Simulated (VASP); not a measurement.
Input for VASP

**POSCAR**
```
CoSi2
1
    0.0000000000     2.6800000000     2.6800000000
    2.6800000000     0.0000000000     2.6800000000
    2.6800000000     2.6800000000     0.0000000000
Co Si
1 2
Direct
  0.0000000000   0.0000000000   0.0000000000
  0.2500000000   0.2500000000   0.2500000000
  0.7500000000   0.7500000000   0.7500000000
```

KPOINTS:
```
Automatic mesh
0
Gamma
8 8 8
0 0 0
```

INCAR:
```
SYSTEM = CoSi2
PREC = Accurate
ENCUT = 400
EDIFF = 1E-6
NELM = 100
ALGO = Normal
LREAL = .FALSE.
LASPH = .TRUE.
ISMEAR = 1
SIGMA = 0.1
LMAXMIX = 4
LWAVE = .FALSE.
LCHARG = .FALSE.
ISIF = 2
METAGGA = R2SCAN
LEPSILON = .TRUE.
```

POTCAR, in this order: Co Si (PBE.64 set). Program: vasp_std.

The resulting files:

**standard output**
```
 POSCAR found type information on POSCAR CoSi
 POSCAR found :  2 types and       3 ions
 Reading from existing POTCAR
 Reading from existing POTCAR

 -----------------------------------------------------------------------------
|                                                                             |
|               ----> ADVICE to this user running VASP <----                  |
|                                                                             |
|     You enforced a specific xc type in the INCAR file but a different       |
|     type was found in the POTCAR file.                                      |
|     I HOPE YOU KNOW WHAT YOU ARE DOING!                                     |
|                                                                             |
 -----------------------------------------------------------------------------

 LDA part: xc-table for (None), standard interpolation
 POSCAR, INCAR and KPOINTS ok, starting setup
 WAVECAR not read
 entering main loop
       N       E                     dE             d eps       ncg     rms          rms(c)
DAV:   1     0.489344945586E+02    0.48934E+02   -0.61080E+03   704   0.113E+03
DAV:   2    -0.320500712253E+02   -0.80985E+02   -0.75236E+02   708   0.241E+02
DAV:   3    -0.357071935672E+02   -0.36571E+01   -0.34664E+01   880   0.590E+01
DAV:   4    -0.357931770407E+02   -0.85983E-01   -0.85865E-01   900   0.883E+00
DAV:   5    -0.357960509942E+02   -0.28740E-02   -0.28736E-02   904   0.165E+00    0.158E+01
DAV:   6    -0.373453423596E+02   -0.15493E+01   -0.44430E+01   792   0.149E+02    0.186E+01
DAV:   7    -0.318912814140E+02    0.54541E+01   -0.15521E+01   884   0.106E+02    0.435E+00
DAV:   8    -0.320439480126E+02   -0.15267E+00   -0.16506E+00  1068   0.167E+01    0.323E+00
DAV:   9    -0.319912264168E+02    0.52722E-01   -0.22361E-01   872   0.105E+01    0.488E-01
DAV:  10    -0.319917843071E+02   -0.55789E-03   -0.11847E-02  1084   0.145E+00    0.376E-01
DAV:  11    -0.319911823964E+02    0.60191E-03   -0.23691E-03   960   0.101E+00    0.381E-02
DAV:  12    -0.319912015649E+02   -0.19168E-04   -0.89906E-05   832   0.844E-02    0.126E-02
DAV:  13    -0.319912006147E+02    0.95015E-06   -0.20036E-06   652   0.243E-02
   1 F= -.31991201E+02 E0= -.31991318E+02  d E =0.353467E-03

 -----------------------------------------------------------------------------
|                                                                             |
|     EEEEEEE  RRRRRR   RRRRRR   OOOOOOO  RRRRRR      ###     ###     ###     |
|     E        R     R  R     R  O     O  R     R     ###     ###     ###     |
|     E        R     R  R     R  O     O  R     R     ###     ###     ###     |
|     EEEEE    RRRRRR   RRRRRR   O     O  RRRRRR       #       #       #      |
|     E        R   R    R   R    O     O  R   R                               |
|     E        R    R   R    R   O     O  R    R      ###     ###     ###     |
|     EEEEEEE  R     R  R     R  OOOOOOO  R     R     ###     ###     ###     |
|                                                                             |
|     You have switched on METAGGA and linear-response routines. This         |
|     combination is currently not supported. If you have selected            |
|     LEPSILON=.TRUE., you can try using LCALCEPS=.TRUE. instead. In all      |
|     other cases, VASP will stop. SOOO sorry...                              |
|                                                                             |
|       ---->  I REFUSE TO CONTINUE WITH THIS SICK JOB ... BYE!!! <----       |
|                                                                             |
 -----------------------------------------------------------------------------
```

Question: Read input and log: which fault does this run have?
(A) NBANDS is too small to hold all electrons
(B) LEPSILON was set with a meta-GGA
(C) MAGMOM holds more values than there are atoms
(D) NELM is too small, so the electronic loop ends before EDIFF is met

Answer: B, LEPSILON was set with a meta-GGA. VASP stops with an error: You have switched on METAGGA and linear-response routines. This combination is currently not supported. If you have selected LEPSILON=.TRUE., you can try using LCALCEPS=.TRUE. instead. In all other cases, VASP will stop. SOOO sorry... ----> I REFUSE TO CONTINUE WITH THIS SICK JOB ... BYE!!! <----

To mend it here, remove LEPSILON: CoSi2 is a metal, which has no finite static electronic dielectric constant to compute. For an insulator, use a GGA with LEPSILON, or finite fields (LCALCEPS) with the meta-GGA. The plain static run on this cell (PBE GGA, plane waves, VASP's PBE PAW potentials (set 64)) converges, and its OSZICAR ends with
```
   1 F= -.19293915E+02 E0= -.19293872E+02  d E =-.129332E-03
```

The compound is CoSi2 in the fluorite structure. The cell was not relaxed at this level. The run is not spin-polarised, so no magnetic state was tried. The electron count is odd and the run is not spin-polarised, which forces a metal.
